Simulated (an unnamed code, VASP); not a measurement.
## Ag12CO (Ag(111)): VASP beside the unnamed code

One calculation is typed for both programs; each brings its own data sets and cutoff. How far apart do they land? The structure shown is the end of the VASP relaxation below.

Method: plane waves, with VASP 6.6.1 beside it; single point at PBE, in the unnamed code.

## Step 1: Set-up

The cell holds 14 atoms: 12 Ag, 1 C and 1 O. Its edges and angles: a = 5.862 Å, b = 5.862 Å, c = 19.787 Å, α = 90.0°, β = 90.0°, γ = 60.0°. It derives from Ag. As first built, before any earlier steps moved the atoms (in the runner's words): CO over the ontop site of Ag(111). Vacuum lies along c.

Structure file:

```xyz
14
Lattice="5.8625 0.0000 0.0000 2.9312 5.0770 0.0000 0.0000 0.0000 19.7867" Properties=species:S:1:pos:R:3
Ag    1.4656    0.8462    7.5000
Ag    4.3968    0.8462    7.5000
Ag    2.9312    3.3847    7.5000
Ag    5.8625    3.3847    7.5000
Ag    5.8625    1.6822    9.8477
Ag    2.9312    1.6923    9.8321
Ag    7.3368    4.2359    9.8477
Ag    4.3881    4.2359    9.8477
Ag    0.0000    0.0000   12.2127
Ag    2.9312    0.0048   12.1647
Ag    1.4697    2.5361   12.1647
Ag    4.3927    2.5361   12.1647
C     0.0000    0.0000   14.3237
O     0.0000    0.0000   15.4765
```

## Step 2: VASP: relaxation, PBE

This run makes the geometry at which the two programs are then compared.

Lines of VASP's logs that name or quote its potential files are left out.

Input file INCAR:

```
SYSTEM = Ag12CO
PREC = Normal
ENCUT = 440
EDIFF = 1E-05
NELM = 120
ISMEAR = 1
SIGMA = 0.15
LREAL = Auto
ALGO = Fast
GGA = PE
NBANDS = 88
LASPH = .TRUE.
LORBIT = 11
LWAVE = .FALSE.
LCHARG = .FALSE.
KPAR = 4
IBRION = 1
NSW = 50
ISIF = 2
EDIFFG = -0.03
POTIM = 0.3
MAXMIX = 40
IDIPOL = 3
LDIPOL = .TRUE.
DIPOL = 0.5 0.5 0.534
```

Input file POSCAR:

```
Ag12CO
1.0
    5.8624623538      0.0000000000      0.0000000000
    2.9312311769      5.0770413271      0.0000000000
    0.0000000000      0.0000000000     19.7866804677
Ag C O
12 1 1
Selective dynamics
Direct
    0.1666666700      0.1666666700      0.3790428600  F F F
    0.6666666700      0.1666666700      0.3790428600  F F F
    0.1666666700      0.6666666700      0.3790428600  F F F
    0.6666666700      0.6666666700      0.3790428600  F F F
    0.8340208108      0.3319583684      0.4977366822  T T T
    0.3333333300      0.3333333300      0.4968958536  T T T
    0.8340208108      0.8340208108      0.4977366822  T T T
    0.3319583684      0.8340208108      0.4977366822  T T T
    0.0000000000      0.0000000000      0.6168833502  T T T
    0.4994247127      0.0011505747      0.6147212604  T T T
    0.0011505747      0.4994247127      0.6147212604  T T T
    0.4994247127      0.4994247127      0.6147212604  T T T
    0.0000000000      0.0000000000      0.7238623545  T T T
    0.0000000000      0.0000000000      0.7820846303  T T T
```

Input file KPOINTS:

```
Automatic mesh
0
Gamma
6 6 1
0 0 0
```

PAW data sets: Ag, C and O (PBE family, release 64).

Command:

```
$ mpirun -np 4 vasp_std
```

Numbers of over 12 decimals in the logs are rounded to 6 here.

Log:

```text
[banner, memory and clock lines left out]
running    4 mpi-ranks, on    1 nodes
 distrk:  each k-point on    1 cores,    4 groups
 distr:  one band on    1 cores,    1 groups

 POSCAR found type information on POSCAR AgC O
 POSCAR found :  3 types and      14 ions
 LDA part: xc-table for (Slater+PW92), standard interpolation
 POSCAR, INCAR and KPOINTS ok, starting setup
 FFT: planning ... GRIDC
 FFT: planning ... GRID_SOFT
 FFT: planning ... GRID
 WAVECAR not read
 entering main loop
       N       E                     dE             d eps       ncg     rms          rms(c)
DAV:   1     0.844539325640E+03    0.84454E+03   -0.60068E+04  1248   0.122E+03
DAV:   2    -0.320781757574E+01   -0.84775E+03   -0.80637E+03  1368   0.285E+02
DAV:   3    -0.473023854314E+02   -0.44095E+02   -0.43025E+02  1448   0.603E+01
DAV:   4    -0.482269758630E+02   -0.92459E+00   -0.90574E+00  1312   0.889E+00
DAV:   5    -0.482490267494E+02   -0.22051E-01   -0.22034E-01  1424   0.138E+00    0.172E+01
RMM:   6    -0.451830349225E+02    0.30660E+01   -0.12173E+01  1232   0.130E+01    0.117E+01
RMM:   7    -0.450567865393E+02    0.12625E+00   -0.12231E+00  1232   0.313E+00    0.702E+00
RMM:   8    -0.458529587248E+02   -0.79617E+00   -0.14539E+00  1236   0.308E+00    0.427E+00
RMM:   9    -0.447057374682E+02    0.11472E+01   -0.48208E-01  1236   0.193E+00    0.792E-01
RMM:  10    -0.447008070188E+02    0.49304E-02   -0.38706E-02  1236   0.591E-01    0.213E-01
RMM:  11    -0.447005017027E+02    0.30532E-03   -0.34807E-03  1244   0.194E-01    0.118E-01
RMM:  12    -0.447001649403E+02    0.33676E-03   -0.14241E-03  1237   0.110E-01    0.455E-02
RMM:  13    -0.447001597896E+02    0.51507E-05   -0.37820E-04  1246   0.588E-02    0.244E-02
RMM:  14    -0.447002375504E+02   -0.77761E-04   -0.16602E-04  1138   0.304E-02    0.151E-02
RMM:  15    -0.447003690344E+02   -0.13148E-03   -0.60818E-05   901   0.171E-02    0.695E-03
RMM:  16    -0.447004345385E+02   -0.65504E-04   -0.20009E-05   807   0.948E-03    0.317E-03
RMM:  17    -0.447004635900E+02   -0.29052E-04   -0.68540E-06   712   0.555E-03    0.195E-03
RMM:  18    -0.447004803970E+02   -0.16807E-04   -0.31677E-06   512   0.378E-03    0.177E-03
RMM:  19    -0.447005034272E+02   -0.23030E-04   -0.13336E-06   445   0.304E-03    0.129E-03
RMM:  20    -0.447005236823E+02   -0.20255E-04   -0.56178E-07   314   0.240E-03    0.107E-03
RMM:  21    -0.447005345235E+02   -0.10841E-04   -0.24390E-07   285   0.228E-03    0.986E-04
RMM:  22    -0.447005394851E+02   -0.49617E-05   -0.12294E-07   236   0.216E-03
   1 F= -.44700539E+02 E0= -.44698090E+02  d E =-.447005E+02
[...]
2 F= -.44700064E+02 E0= -.44697580E+02  d E =0.475462E-03
[...]
3 F= -.44700922E+02 E0= -.44698438E+02  d E =-.857831E-03
[...]
4 F= -.44701125E+02 E0= -.44698620E+02  d E =-.203124E-03
 BRION: g(F)=  0.896E-04 g(S)=  0.000E+00 retain N=  2 mean eig= 1.13
 eig:   0.177  2.092
 bond charge predicted
       N       E                     dE             d eps       ncg     rms          rms(c)
DAV:   1    -0.447013034589E+02   -0.18232E-03   -0.76354E-02  1240   0.831E-01    0.230E-02
RMM:   2    -0.447013382121E+02   -0.34753E-04   -0.41671E-04  1235   0.984E-02    0.941E-03
RMM:   3    -0.447013376376E+02    0.57451E-06   -0.59566E-05  1008   0.356E-02
   5 F= -.44701338E+02 E0= -.44698808E+02  d E =-.212659E-03
 BRION: g(F)=  0.326E-04 g(S)=  0.000E+00 retain N=  1 mean eig= 4.09
 eig:   4.085
 reached required accuracy - stopping structural energy minimisation
```

OUTCAR, selected parts (step 2):

```text
ion  position               nearest neighbor table
   1  0.167  0.167  0.379-   6 2.88   8 2.89   5 2.89   3 2.93   3 2.93   4 2.93   4 2.93   2 2.93
                             2 2.93
   2  0.667  0.167  0.379-   6 2.88   5 2.89   7 2.89   4 2.93   3 2.93   4 2.93   3 2.93   1 2.93
                             1 2.93
   3  0.167  0.667  0.379-   6 2.88   8 2.89   7 2.89   1 2.93   1 2.93   2 2.93   2 2.93   4 2.93
                             4 2.93
   4  0.667  0.667  0.379-   7 2.90   5 2.90   8 2.90   2 2.93   1 2.93   2 2.93   1 2.93   3 2.93
                             3 2.93
   5  0.834  0.332  0.498-  12 2.87  11 2.87   2 2.89   1 2.89   9 2.90   4 2.90   8 2.92   7 2.92
                             6 2.93   6 2.93   8 2.94   7 2.94
   6  0.333  0.333  0.497-  10 2.88  11 2.88  12 2.88   1 2.88   3 2.88   2 2.88   8 2.93   7 2.93
                             7 2.93   8 2.93   5 2.93   5 2.93
   7  0.834  0.834  0.498-  11 2.87  10 2.87   2 2.89   3 2.89   9 2.90   4 2.90   5 2.92   8 2.92
                             6 2.93   6 2.93   5 2.94   8 2.94
   8  0.332  0.834  0.498-  12 2.87  10 2.87   3 2.89   1 2.89   9 2.90   4 2.90   5 2.92   7 2.92
                             6 2.93   6 2.93   5 2.94   7 2.94
   9  0.000  0.000  0.617-  13 2.12   5 2.90   8 2.90   7 2.90  11 2.93  10 2.93  12 2.93  12 2.93
                            11 2.93  10 2.93
  10  0.499  0.001  0.615-   7 2.87   8 2.87   6 2.88  11 2.92  12 2.92   9 2.93   9 2.93  11 2.94
                            12 2.94
  11  0.001  0.499  0.615-   7 2.87   5 2.87   6 2.88  10 2.92  12 2.92   9 2.93   9 2.93  10 2.94
                            12 2.94
  12  0.499  0.499  0.615-   8 2.87   5 2.87   6 2.88  10 2.92  11 2.92   9 2.93   9 2.93  10 2.94
                            11 2.94
  13  0.000  0.000  0.724-  14 1.15   9 2.12
  14  0.000  0.000  0.782-  13 1.15

  LATTYP: Found a hexagonal cell.
 ALAT       =     5.8624623538
 C/A-ratio  =     3.3751484058

 Subroutine GETGRP returns: Found  6 space group operations
 (whereof  6 operations were pure point group operations)

The static configuration has the point symmetry C_3v.

 Found      7 irreducible k-points:

   k-points           NKPTS =      7   k-points in BZ     NKDIM =      7   number of bands    NBANDS=     88

   dimension x,y,z NGX =    30 NGY =   30 NGZ =  108
   dimension x,y,z NGXF=    60 NGYF=   60 NGZF=  216

   ENCUT  =  440.0 eV  32.34 Ry    5.69 a.u.  10.03 10.03 33.84*2*pi/ulx,y,z

   NELECT =     142.0000    total number of electrons

 k-points in reciprocal lattice and weights: Automatic mesh
   0.00000000  0.00000000  0.00000000       0.028
   0.16666667  0.00000000  0.00000000       0.167
   0.33333333  0.00000000  0.00000000       0.167
   0.50000000  0.00000000  0.00000000       0.083
   0.33333333  0.16666667  0.00000000       0.167
   0.50000000  0.16666667  0.00000000       0.333
  -0.33333333  0.33333333  0.00000000       0.056

 dipolmoment           0.000000      0.000000     -0.019005 electrons x Angstroem

 average (electrostatic) potential at core
       1 -78.4873       2 -78.4873       3 -78.4873       4 -78.5289       5 -78.6759
       6 -78.7165       7 -78.6759       8 -78.6759       9 -79.2343      10 -78.4993
      11 -78.4993      12 -78.4993      13 -57.6484      14 -78.8427

 E-fermi :   0.3935

 k-point     1 :       0.0000    0.0000    0.0000
  band No.  band energies     occupation
    ...
     64      -2.3343      2.00000
     65      -2.3207      2.00000
     66      -2.3207      2.00000
     67      -2.2959      2.00000
     68      -0.3502      2.00000
     69       0.5087      0.03703
     70       0.5087      0.03685
     71       0.7358     -0.00579
     72       1.2505     -0.00000
     73       1.2506     -0.00000
    ...

 k-point     2 :       0.1667    0.0000    0.0000
  band No.  band energies     occupation
    ...
     67      -2.2879      2.00000
     68      -0.7875      2.00000
     69      -0.2223      2.00000
     70       0.3180      1.74348
     71       0.4001      0.92518
     72       0.4890      0.12789
     73       1.1587     -0.00000
     74       1.3491     -0.00000
     75       1.7917     -0.00000
     76       2.1962     -0.00000
    ...

 k-point     3 :       0.3333    0.0000    0.0000
  band No.  band energies     occupation
    ...
     68      -2.0375      2.00000
     69      -0.8505      2.00000
     70       0.1441      2.04040
     71       0.1447      2.04081
     72       0.3335      1.62006
     73       1.1364     -0.00000
     74       1.5066     -0.00000
     75       1.5660     -0.00000
     76       2.4641     -0.00000
     77       2.5768     -0.00000
    ...

  Total       -0.5665547     -0.5665547      0.3785693      0.0000000      0.0000000      0.0000000
  in kB       -1.5413054     -1.5413054      1.0298935      0.0000000      0.0000000      0.0000000
  external PRESSURE =      -0.6842391 kB  Pullay stress =       0.0000000 kB

  energy-cutoff  :      440.00
  volume of cell :      588.93
      direct lattice vectors                 reciprocal lattice vectors
     5.862462354  0.000000000  0.000000000     0.170576788 -0.098482555  0.000000000
     2.931231177  5.077041327  0.000000000     0.000000000  0.196965109  0.000000000
     0.000000000  0.000000000 19.786680468     0.000000000  0.000000000  0.050539048

 POSITION                                       TOTAL-FORCE (eV/Angst)
 -----------------------------------------------------------------------------------
      1.46562      0.84617      7.50000        -0.024949     -0.014404     -0.056437
      4.39685      0.84617      7.50000         0.024949     -0.014404     -0.056437
      2.93123      3.38469      7.50000         0.000000      0.028809     -0.056437
      5.86246      3.38469      7.50000         0.000000     -0.000000      0.088785
      5.86246      1.68223      9.84768         0.000000     -0.008933      0.003957
      2.93123      1.69235      9.83213         0.000000     -0.000000      0.006725
      7.33684      4.23593      9.84768         0.007737      0.004467      0.003957
      4.38809      4.23593      9.84768        -0.007737      0.004467      0.003957
     -0.00000      0.00000     12.21265         0.000000     -0.000000      0.007975
      2.93123      0.00475     12.16472         0.000000     -0.004131      0.007246
      1.46973      2.53614     12.16472        -0.003577      0.002065      0.007246
      4.39273      2.53614     12.16472         0.003577      0.002065      0.007246
     -0.00000      0.00000     14.32372         0.000000     -0.000000      0.014937
     -0.00000      0.00000     15.47647        -0.000000     -0.000000      0.017280
 -----------------------------------------------------------------------------------
    total drift:                               -0.000177     -0.000102      0.003426

  FREE ENERGIE OF THE ION-ELECTRON SYSTEM (eV)
  ---------------------------------------------------
  free  energy   TOTEN  =       -44.7013376376 eV

  energy  without entropy=      -44.6937495147  energy(sigma->0) =      -44.69880826

 reached required accuracy - stopping structural energy minimisation

 vacuum level on the upper side and lower side of the slab         4.564         4.634

 total charge
# of ion       s       p       d       tot
------------------------------------------
    1        0.419   0.209   9.178   9.807
    2        0.419   0.209   9.178   9.807
    3        0.419   0.209   9.178   9.807
    4        0.411   0.213   9.175   9.799
    5        0.405   0.281   9.170   9.856
    6        0.400   0.282   9.171   9.853
    7        0.405   0.281   9.170   9.856
    8        0.405   0.281   9.170   9.856
    9        0.401   0.369   9.101   9.871
   10        0.423   0.211   9.186   9.821
   11        0.423   0.211   9.186   9.821
   12        0.423   0.211   9.186   9.821
   13        0.994   1.491   0.000   2.484
   14        1.634   3.530   0.000   5.164
--------------------------------------------------
tot          7.583   7.988 110.053 125.623

[... 3 further parts left out ...]
```

CONTCAR:

```
Ag12CO
   1.00000000000000
     5.8624623537999998    0.0000000000000000    0.0000000000000000
     2.9312311768999999    5.0770413270999999    0.0000000000000000
     0.0000000000000000    0.0000000000000000   19.7866804676999983
  Ag              C               O
    12     1     1
Selective dynamics
Direct
     0.1666666699999979    0.1666666699999979    0.3790428599999984   F   F   F
     0.6666666699999979    0.1666666699999979    0.3790428599999984   F   F   F
     0.1666666699999979    0.6666666699999979    0.3790428599999984   F   F   F
     0.6666666699999979    0.6666666699999979    0.3790428599999984   F   F   F
     0.8343295947324013    0.3313408005351969    0.4976922245156090   T   T   T
     0.3333333300000021    0.3333333300000021    0.4969064158258971   T   T   T
     0.8343295947324013    0.8343295947324013    0.4976922245156090   T   T   T
     0.3313408005351969    0.8343295947324013    0.4976922245156090   T   T   T
    -0.0000000000000000    0.0000000000000000    0.6172159319394933   T   T   T
     0.4995318069760473    0.0009363861479000    0.6147931244759228   T   T   T
     0.0009363861479000    0.4995318069760473    0.6147931244759228   T   T   T
     0.4995318069760473    0.4995318069760473    0.6147931244759228   T   T   T
    -0.0000000000000000    0.0000000000000000    0.7239070045821918   T   T   T
    -0.0000000000000000    0.0000000000000000    0.7821661729573516   T   T   T
```

The run keeps the 6 symmetry operations of its start, so it cannot find a distortion of lower symmetry.

[end of part 1 of 2]

[Lines on the potential files, build, host, timing and source positions are cut from VASP's logs without a mark.]

[Logs are printed without paths, hosts, clocks, repeated set-up lines and the standing remarks that a program may print on its own settings, such as how far it seeks lower states.]

[Hosts, paths, dates, database ids (printed as entryN), source tags and the programs' standing remarks are cut or masked in the printed files.]
